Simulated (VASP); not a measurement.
A convergence study with VASP on MgB2 (AlB2 type): one setting is varied, all else stays as given below, so the limit is that of these other settings. The cell's lengths are 1 % over those of the tabulated start and one atom is moved, so it is off equilibrium.

```xyz
3
Lattice="1.5604 -2.7028 0.0000 1.5604 2.7028 0.0000 0.0000 0.0000 3.5552" Properties=species:S:1:pos:R:3 pbc="T T T"
Mg     0.0000     0.0000     0.0000
B      1.5604     0.9009     1.7776
B      1.6210    -0.9009     1.7776
```

Level of theory: PBE GGA, VASP's PBE PAW potentials (set 64) (plane waves; VASP). The tightest run used: 1000 eV cut-off, 13×13×10 Γ-centred mesh, first-order Methfessel-Paxton smearing of 0.10 eV, potentials Mg B.

Problem. The settings run are ENCUT = 250; ENCUT = 350; ENCUT = 450; ENCUT = 550; ENCUT = 650; ENCUT = 700; ENCUT = 750; ENCUT = 800; ENCUT = 850; ENCUT = 1000. From which on does the energy per atom stay within 0.005 eV/atom of the tightest run?

Solution. From ENCUT = 350 on: it is off by 0.0024 there and by no more than 0.005 in any finer run, while ENCUT = 250 is off by 0.0339.
| setting | E (eV/atom) | pressure (GPa) | largest force (eV/Å) | plane waves | difference judged (eV/atom) |
|---|---|---|---|---|---|
| ENCUT = 250 | -5.0632 | -9.56 | 0.352 | 280 | 0.0339 |
| ENCUT = 350 | -5.0947 | -5.93 | 0.341 | 455 | 0.0024 |
| ENCUT = 450 | -5.0957 | -5.59 | 0.341 | 685 | 0.0014 |
| ENCUT = 550 | -5.0962 | -5.64 | 0.340 | 899 | 0.0010 |
| ENCUT = 650 | -5.0969 | -5.63 | 0.340 | 1149 | 0.0003 |
| ENCUT = 700 | -5.0970 | -5.62 | 0.340 | 1287 | 0.0001 |
| ENCUT = 750 | -5.0971 | -5.61 | 0.340 | 1420 | 0.0001 |
| ENCUT = 800 | -5.0971 | -5.61 | 0.340 | 1555 | 0.0001 |
| ENCUT = 850 | -5.0971 | -5.61 | 0.340 | 1709 | 0.0001 |
| ENCUT = 1000 | -5.0972 | -5.61 | 0.340 | 2173 | 0.0000 |

Left out are rungs that failed or repeat a setting and relaxations that didn't move; long series are thinned to 24 rows.

The compound is MgB2 in the AlB2 type structure. The cell was not relaxed at this level, it is distorted from the ideal structure.
